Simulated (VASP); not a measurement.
# SrMg2BiAs (P3m1) in VASP: single point with PBEsol

Aim: the single point of SrMg2BiAs with PBEsol.

Program: VASP 6.6.1. These are calculated values, not measurements. Logs are shortened: lines on timing, memory, paths and dates and some standing lists are left out, and cuts for length are marked.

### Step 1. The crystal as given

Symmetry: P3m1, No. 156, trigonal system. Conventional cell: a = 4.595 Å, b = 4.595 Å, c = 7.616 Å, α = 90.00°, β = 90.00°, γ = 120.00°. Around Sr (site symmetry 3m) lie 3 As at 3.23 Å and 3 Bi at 3.34 Å. Mg (site symmetry 3m) is surrounded by 1 As at 2.70 Å and 3 Bi at 2.85 Å. Around Mg (site symmetry 3m) lie 3 As at 2.77 Å and 1 Bi at 2.97 Å. Bi (site symmetry 3m) has 4 Mg at 2.85 to 2.97 Å as nearest neighbours. As (site symmetry 3m) has 4 Mg at 2.70 to 2.77 Å as nearest neighbours.

The cell was built by a generator and needn't be a form met in nature.

### Step 2. Single point, PBEsol

Contents of INCAR:

```
  PREC = Accurate
  ENCUT = 520
  EDIFF = 1E-6
  ISMEAR = 0
  SIGMA = 0.01
  LREAL = False
  LASPH = True
  NELM = 60
  ALGO = Normal
  ISIF = 2
  LWAVE = False
  LCHARG = True
  GGA = PS
  LELF = True
  LVHAR = True
  NBANDS = 25
```

Contents of KPOINTS:

```
Automatic mesh
0
Gamma
  6 6 4
```

Contents of POSCAR:

```
SrMg2BiAs
1.0
    4.5950531372      0.0000000000      0.0000000000
   -2.2975265686      3.9794327485      0.0000000000
    0.0000000000      0.0000000000      7.6157215927
Sr Mg Bi As
1 2 1 1
Direct
    0.0000000000      0.0000000000     -0.0174720865
    0.6666666667      0.3333333333      0.3871944441
    0.3333333333      0.6666666667      0.6390058813
    0.3333333333      0.6666666667      0.2495393711
    0.6666666667      0.3333333333      0.7417323901
```

Potentials or basis: VASP PAW PBE potentials, release 64 (Sr_sv, Mg, Bi_d, As).

Run with:

```
> cat potpaw_PBE.64/Sr_sv/POTCAR potpaw_PBE.64/Mg/POTCAR potpaw_PBE.64/Bi_d/POTCAR potpaw_PBE.64/As/POTCAR > POTCAR
> mpirun -np 1 vasp_std > vasp.out
```

OUTCAR:

```text
PREC = Accurate
   ENCUT = 520
   EDIFF = 1E-6
   ISMEAR = 0
   LREAL = False
   LASPH = True
   NELM = 60
   ISIF = 2
   GGA = PS

 ion  position               nearest neighbor table
   1  0.000  0.000  0.983-   5 3.23   5 3.23   5 3.23   4 3.34   4 3.34   4 3.34   3 3.73   3 3.73
                             3 3.73   2 4.07   2 4.07   2 4.07
   2  0.667  0.333  0.387-   5 2.70   4 2.85   4 2.85   4 2.85   3 3.27   3 3.27   3 3.27   1 4.07
                             1 4.07   1 4.07
   3  0.333  0.667  0.639-   5 2.77   5 2.77   5 2.77   4 2.97   2 3.27   2 3.27   2 3.27   1 3.73
                             1 3.73   1 3.73
   4  0.333  0.667  0.250-   2 2.85   2 2.85   2 2.85   3 2.97   1 3.34   1 3.34   1 3.34
   5  0.667  0.333  0.742-   2 2.70   3 2.77   3 2.77   3 2.77   1 3.23   1 3.23   1 3.23

  LATTYP: Found a hexagonal cell.
 ALAT       =     4.5950531372
 C/A-ratio  =     1.6573739988

  Lattice vectors:

 A1 = (   4.5950531372,   0.0000000000,   0.0000000000)
 A2 = (  -2.2975265686,   3.9794327485,   0.0000000000)
 A3 = (   0.0000000000,   0.0000000000,   7.6157215927)

Analysis of symmetry for initial positions (statically):
=====================================================================
 Subroutine PRICEL returns:
 Original cell was already a primitive cell.

 Routine SETGRP: Setting up the symmetry group for a
 hexagonal supercell.

 Subroutine GETGRP returns: Found  6 space group operations
 (whereof  6 operations were pure point group operations)
 out of a pool of 24 trial point group operations.

The static configuration has the point symmetry C_3v.

Analysis of symmetry for dynamics (positions and initial velocities):
=====================================================================
 Subroutine PRICEL returns:
 Original cell was already a primitive cell.

 Routine SETGRP: Setting up the symmetry group for a
 hexagonal supercell.

 Subroutine GETGRP returns: Found  6 space group operations
 (whereof  6 operations were pure point group operations)
 out of a pool of 24 trial point group operations.

The dynamic configuration has the point symmetry C_3v.

 Subroutine INISYM returns: Found  6 space group operations
 (whereof  6 operations are pure point group operations),
 and found     1 'primitive' translations

----------------------------------------------------------------------------------------

                                     Primitive cell

  volume of cell :     139.2588

  direct lattice vectors                    reciprocal lattice vectors
     4.595053137  0.000000000  0.000000000     0.217625340  0.125646048  0.000000000
    -2.297526569  3.979432748  0.000000000     0.000000000  0.251292097  0.000000000
     0.000000000  0.000000000  7.615721593     0.000000000  0.000000000  0.131307321

  length of vectors
     4.595053137  4.595053137  7.615721593     0.251292097  0.251292097  0.131307321

  position of ions in fractional coordinates (direct lattice)
     0.000000000  0.000000000  0.982527914
     0.666666667  0.333333333  0.387194444
     0.333333333  0.666666667  0.639005881
     0.333333333  0.666666667  0.249539371
     0.666666667  0.333333333  0.741732390

  ion indices of the primitive-cell ions
   primitive index   ion index
                 1           1
                 2           2
                 3           3
                 4           4
                 5           5

----------------------------------------------------------------------------------------

 KPOINTS: Automatic mesh

Automatic generation of k-mesh.
 Grid dimensions read from file:
 generate k-points for:    6    6    4

 Generating k-lattice:

  Cartesian coordinates                     Fractional coordinates (reciprocal lattice)
     0.036270890  0.020941008  0.000000000     0.166666667 -0.000000000  0.000000000
     0.000000000  0.041882016  0.000000000     0.000000000  0.166666667  0.000000000
     0.000000000  0.000000000  0.032826830     0.000000000  0.000000000  0.250000000

  Length of vectors
     0.041882016  0.041882016  0.032826830

  Shift w.r.t. Gamma in fractional coordinates (k-lattice)
     0.000000000  0.000000000  0.000000000

 Subroutine IBZKPT returns following result:
 ===========================================

 Found     24 irreducible k-points:

 Following reciprocal coordinates:
            Coordinates               Weight
  0.000000  0.000000  0.000000      1.000000
  0.166667  0.000000  0.000000      6.000000
  0.333333  0.000000  0.000000      6.000000
  0.500000  0.000000  0.000000      3.000000
  0.166667  0.166667  0.000000      6.000000
  0.333333  0.166667  0.000000     12.000000
[... 16 lines left out ...]
  0.333333  0.166667  0.500000     12.000000
  0.333333  0.333333  0.500000      2.000000
   k-points           NKPTS =     24   k-points in BZ     NKDIM =     24   number of bands    NBANDS=     25
   number of dos      NEDOS =    301   number of ions     NIONS =      5
   total plane-waves  NPLWV =  77760
   dimension x,y,z NGX =    36 NGY =   36 NGZ =   60
   dimension x,y,z NGXF=    72 NGYF=   72 NGZF=  120
   ions per type =               1   2   1   1
   NGX,Y,Z   is equivalent  to a cutoff of  13.02, 13.02, 13.10 a.u.
   NGXF,Y,Z  is equivalent  to a cutoff of  26.05, 26.05, 26.20 a.u.
 SYSTEM =  unknown system
   PREC   = accura    normal or accurate (medium, high low for compatibility)
   ISTART =      0    job   : 0-new  1-cont  2-samecut
   ICHARG =      2    charge: 1-file 2-atom 10-const
   ISPIN  =      1    spin polarized calculation?
   LNONCOLLINEAR =      F non collinear calculations
   LSORBIT =      F    spin-orbit coupling
   LASPH  =      T    aspherical Exc in radial PAW
   ENCUT  =  520.0 eV  38.22 Ry    6.18 a.u.   8.54  8.54 14.16*2*pi/ulx,y,z
   NELM   =     60;   NELMIN=  2; NELMDL= -5     # of ELM steps
   EDIFF  = 0.1E-05   stopping-criterion for ELM
   LREAL  =      F    real-space projection
   EDIFFG = 0.1E-04   stopping-criterion for IOM
   NSW    =      0    number of steps for IOM
   IBRION =     -1    ionic relax: 0-MD 1-quasi-New 2-CG
   NFREE  =      0    steps in history (QN), initial steepest desc. (CG)
   ISIF   =      2    stress and relaxation
   ISYM   =      2    0-nonsym 1-usesym 2-fastsym
   POTIM  = 0.5000    time-step for ionic-motion
   TEBEG  =    0.0;   TEEND  =   0.0 temperature during run
   PSTRESS=    0.0 pullay stress
   NELECT =      34.0000    total number of electrons
   NUPDOWN=      -1.0000    fix difference up-down
   EMIN   =  10.00;   EMAX   =-10.00  energy-range for DOS
   EFERMI =   0.00;   METHOD = LEGACY
   ISMEAR =     0;   SIGMA  =   0.01  broadening in eV -4-tet -1-fermi 0-gaus
   EFERMI_NEDOS =   21; number of points for ismear=-14 and -15
   IALGO  =     38    algorithm
   IMIX   =      4    mixing-type and parameters
     AMIX     =   0.40;   BMIX     =  1.00
     AMIX_MAG =   1.60;   BMIX_MAG =  1.00
  volume/ion in A,a.u.               =      27.85       187.95
  Fermi-wavevector in a.u.,A,eV,Ry     =   1.023199  1.933566 14.244439  1.046937
  Thomas-Fermi vector in A             =   2.156920
   LORBIT       =      0    0 simple, 1 ext, 2 COOP (PROOUT), +10 PAW based schemes
   GGA     = PS    functional components
   LHFCALC =     F    Hartree Fock is set to
   AEXX    =    0.0000 exact exchange contribution
   IVDW    =     0    specifies the selected vdW correction
   LEPSILON=     F    determine dielectric tensor
   LRPA    =     F    only Hartree local field effects (RPA)
 non-spin polarized calculation
 Gauss-broadening in eV      SIGMA  =   0.01
  energy-cutoff  :      520.00
  volume of cell :      139.26
 maximum number of plane-waves:      3791
 NGX is ok and might be reduce to    36
   NGX = 17   NGY = 17   NGZ = 29

 number of electron      33.9999999 magnetization

 Free energy of the ion-electron system (eV)
  ---------------------------------------------------
  ext. energy  EPLUGINS =         0.00000000
  ---------------------------------------------------
  free energy    TOTEN  =       -18.47171779 eV

  energy without entropy =      -18.47171779  energy(sigma->0) =      -18.47171779

 E-fermi :   3.7021     XC(G=0):  -8.9932

 val. band max:        3.5859117272   @ k =   0.0000   0.0000   0.0000
 cond. band min:       4.0738743707   @ k =   0.0000   0.0000   0.0000
 fundamental gap:      0.4879626435
 Fermi energy:         3.7021399428

 k-point     1 :       0.0000    0.0000    0.0000
  band No.  band energies     occupation
      1     -31.7942      2.00000
      2     -18.0916      2.00000
      3     -18.0916      2.00000
      4     -18.0808      2.00000
      5     -18.0425      2.00000
      6     -18.0425      2.00000
[... 17 lines left out ...]
     24       6.9402      0.00000
     25       7.7405      0.00000

 k-point     2 :       0.1667    0.0000    0.0000
  band No.  band energies     occupation
      1     -31.7932      2.00000
      2     -18.0922      2.00000
      3     -18.0908      2.00000
      4     -18.0794      2.00000
      5     -18.0429      2.00000
      6     -18.0410      2.00000
[... 17 lines left out ...]
     24       7.1953      0.00000
     25       8.0141      0.00000

 k-point     3 :       0.3333    0.0000    0.0000
  band No.  band energies     occupation
      1     -31.7911      2.00000
      2     -18.0935      2.00000
      3     -18.0896      2.00000
      4     -18.0767      2.00000
      5     -18.0434      2.00000
      6     -18.0376      2.00000
[... 552 lines left out ...]
 k-point    23 :       0.3333    0.1667    0.5000
  band No.  band energies     occupation
      1     -31.7901      2.00000
      2     -18.0932      2.00000
      3     -18.0898      2.00000
      4     -18.0754      2.00000
      5     -18.0425      2.00000
      6     -18.0371      2.00000
[... 17 lines left out ...]
     24       8.3412      0.00000
     25       8.6524      0.00000

 k-point    24 :       0.3333    0.3333    0.5000
  band No.  band energies     occupation
      1     -31.7896      2.00000
      2     -18.0924      2.00000
      3     -18.0904      2.00000
      4     -18.0748      2.00000
      5     -18.0399      2.00000
      6     -18.0392      2.00000
[... 17 lines left out ...]
     24       8.5532      0.00000
     25       8.8479      0.00000

------------------------ aborting loop because EDIFF is reached ----------------------------------------

  FORCE on cell =-STRESS in cart. coord.  units (eV):
  Direction    XX          YY          ZZ          XY          YZ          ZX
  --------------------------------------------------------------------------------------
  -------------------------------------------------------------------------------------
  Total        0.0283092      0.0283092      0.0268133      0.0000000      0.0000000      0.0000000
  in kB        0.3256985      0.3256985      0.3084884      0.0000000      0.0000000      0.0000000
  external PRESSURE =       0.3199618 kB  Pullay stress =       0.0000000 kB

 VOLUME and BASIS-vectors are now :
 -----------------------------------------------------------------------------
  energy-cutoff  :      520.00
  volume of cell :      139.26
      direct lattice vectors                 reciprocal lattice vectors
     4.595053137  0.000000000  0.000000000     0.217625340  0.125646048  0.000000000
    -2.297526569  3.979432748  0.000000000     0.000000000  0.251292097  0.000000000
     0.000000000  0.000000000  7.615721593     0.000000000  0.000000000  0.131307321

 POSITION                                       TOTAL-FORCE (eV/Angst)
 -----------------------------------------------------------------------------------
      0.00000      0.00000      7.48266        -0.000000      0.000000      0.003095
      2.29753      1.32648      2.94877        -0.000000      0.000000     -0.003288
     -0.00000      2.65296      4.86649        -0.000000      0.000000     -0.011671
     -0.00000      2.65296      1.90042         0.000000      0.000000      0.021036
      2.29753      1.32648      5.64883         0.000000     -0.000000     -0.009172
 -----------------------------------------------------------------------------------
    total drift:                                0.000000     -0.000000      0.000637

  FREE ENERGIE OF THE ION-ELECTRON SYSTEM (eV)
  ---------------------------------------------------
  free  energy   TOTEN  =       -18.4717177858 eV

  energy  without entropy=      -18.4717177858  energy(sigma->0) =      -18.47171779
```

Run time: 92 s. Hardware: 1 thread of AMD EPYC 7R13 (Zen 3), shared host; peak memory 0.3 GiB.

Results:

```yaml
Free_energy: -18.4717 eV
Pressure: 0.0 GPa
Largest_force: 0.021 eV/Å
Band_gap_on_the_k_mesh: 0.49 eV, direct
```

Forces on the atoms (eV/Å):
```
Sr   0.000  0.000  0.003
Mg   0.000  0.000 -0.003
Mg   0.000  0.000 -0.012
Bi   0.000  0.000  0.021
As   0.000  0.000 -0.009
```

Caveat: the PAW data sets were made with another functional, which shifts forces and pressure a little; spin-orbit coupling is left out, which as a rule narrows the gap of such compounds by several tenths of an eV. A k mesh can miss the band edges.
